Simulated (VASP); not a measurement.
All values below come from PBE GGA, VASP's PBE PAW potentials (set 64) (plane waves; VASP 6.6.1).

A VASP calculation is set up with these files.

INCAR:
```
PREC = Normal
NELMIN = 4
LVHAR = .TRUE.
LDIPOL = .TRUE.
NELM = 100   # most electronic steps
LREAL = .FALSE.   # projection in real space or not
ENCUT = 400   # plane-wave cut-off (eV)
ISMEAR = 1   # Methfessel-Paxton
SYSTEM = Pd(210) slab
LASPH = .TRUE.   # aspherical one-centre terms
EDIFF = 1E-6   # SCF stop (eV)
ALGO = Normal
LORBIT = 11
SIGMA = 0.1
LMAXMIX = 4   # l cut-off of mixed one-centre charges
IDIPOL = 3
DIPOL = 0.5 0.5 0.5
LWAVE = .FALSE.
LCHARG = .FALSE.
GGA = PE   # PBE
```

File KPOINTS:
```
Automatic mesh
0
Gamma
8 8 1
0 0 0
```

POSCAR:
```
Pd(210) slab
4.829320
  0.9999999326   0.0000000000   0.0000000000
  0.6666666217   0.7453558897   0.0000000000
  0.0000000000   0.0000000000   5.3393336978
Pd
12
Cartesian
  0.5750967099   0.2571910493   1.6945837319
  1.0833165283   0.4844738455   1.8458687392
  1.5918587438   0.7119008222   2.0216624574
  0.4182906095   0.1870652342   2.2207849339
  0.9171919150   0.4101806652   2.3958256122
  1.4178202609   0.6340684520   2.5788795524
  0.2488462934   0.1112874378   2.7604541454
  0.7494746393   0.3351752246   2.9435080856
  1.2483759448   0.5582906555   3.1185487639
  0.0748078105   0.0334550675   3.3176712404
  0.5833500260   0.2608820442   3.4934649586
  1.0915698444   0.4881648405   3.6447499659
```

POTCAR, in this order: Pd (PBE.64 set). Program: vasp_std. Read from the step before: WAVECAR.

The run wrote:

**OSZICAR**
```
       N       E                     dE             d eps       ncg     rms          rms(c)
DAV:   1    -0.590534390010E+02   -0.59053E+02   -0.44646E-05  3184   0.305E-02    0.248E-02
DAV:   2    -0.590535624001E+02   -0.12340E-03   -0.64397E-04  3344   0.138E-01    0.128E-01
DAV:   3    -0.590534377318E+02    0.12467E-03   -0.61352E-04  3488   0.129E-01    0.275E-02
DAV:   4    -0.590534322572E+02    0.54745E-05   -0.24600E-05  3160   0.333E-02    0.462E-03
DAV:   5    -0.590534323525E+02   -0.95293E-07   -0.26061E-06  1872   0.867E-03
   1 F= -.59053432E+02 E0= -.59052953E+02  d E =-.143792E-02
```

### OUTCAR
```
------------------------ aborting loop because EDIFF is reached ----------------------------------------
  FORCE on cell =-STRESS in cart. coord.  units (eV):
  Direction    XX          YY          ZZ          XY          YZ          ZX
  --------------------------------------------------------------------------------------
  Total       -4.7364088     -4.1231171     -0.7580906     -0.3428401     -0.0268886     -0.0601241
  in kB      -16.9297711    -14.7376277     -2.7097111     -1.2254442     -0.0961103     -0.2149070
  external PRESSURE =     -11.4590367 kB  Pullay stress =       0.0000000 kB
  volume of cell :      448.24
      direct lattice vectors                 reciprocal lattice vectors
     4.829319674  0.000000000  0.000000000     0.207068504 -0.185207713  0.000000000
     3.219546450  3.599562105  0.000000000     0.000000000  0.277811570  0.000000000
     0.000000000  0.000000000 25.785351014     0.000000000  0.000000000  0.038781710
 POSITION                                       TOTAL-FORCE (eV/Angst)
 -----------------------------------------------------------------------------------
      2.77733      1.24206      8.18369         0.012401      0.005546      0.001346
      5.23168      2.33968      8.91429        -0.006150     -0.002750      0.013875
      7.68760      3.43800      9.76325        -0.009184     -0.004107      0.001517
      2.02006      0.90340     10.72488         0.015442      0.006906      0.001348
      4.42941      1.98089     11.57021        -0.012145     -0.005431     -0.002082
      6.84711      3.06212     12.45423         0.007927      0.003545      0.003006
      1.20176      0.53744     13.33112        -0.007927     -0.003545     -0.003006
      3.61945      1.61867     14.21514         0.012145      0.005431      0.002082
      6.02881      2.69616     15.06047        -0.015442     -0.006906     -0.001348
      0.36127      0.16157     16.02210         0.009184      0.004107     -0.001517
      2.81718      1.25988     16.87106         0.006150      0.002750     -0.013875
      5.27154      2.35750     17.60166        -0.012401     -0.005546     -0.001346
 -----------------------------------------------------------------------------------
    total drift:                                0.000000      0.000000      0.000000
  FREE ENERGIE OF THE ION-ELECTRON SYSTEM (eV)
  ---------------------------------------------------
  free  energy   TOTEN  =       -59.0534323525 eV

  energy  without entropy=      -59.0519944280  energy(sigma->0) =      -59.05295304

 total charge

# of ion       s       p       d       tot
------------------------------------------
    1        0.423   0.238   8.570   9.231
    2        0.450   0.339   8.483   9.272
    3        0.467   0.405   8.456   9.328
    4        0.468   0.444   8.457   9.369
    5        0.467   0.436   8.457   9.359
    6        0.472   0.439   8.457   9.368
    7        0.472   0.439   8.457   9.368
    8        0.467   0.436   8.457   9.359
    9        0.468   0.444   8.457   9.369
   10        0.467   0.405   8.456   9.328
   11        0.450   0.339   8.483   9.272
   12        0.423   0.238   8.570   9.231
--------------------------------------------------
tot          5.495   4.599 101.761 111.855
```
(Selected blocks of OUTCAR.)

The run did not end as a converged relaxation.

The cell is a thin slab with vacuum, built from Pd (fcc): (210) face.
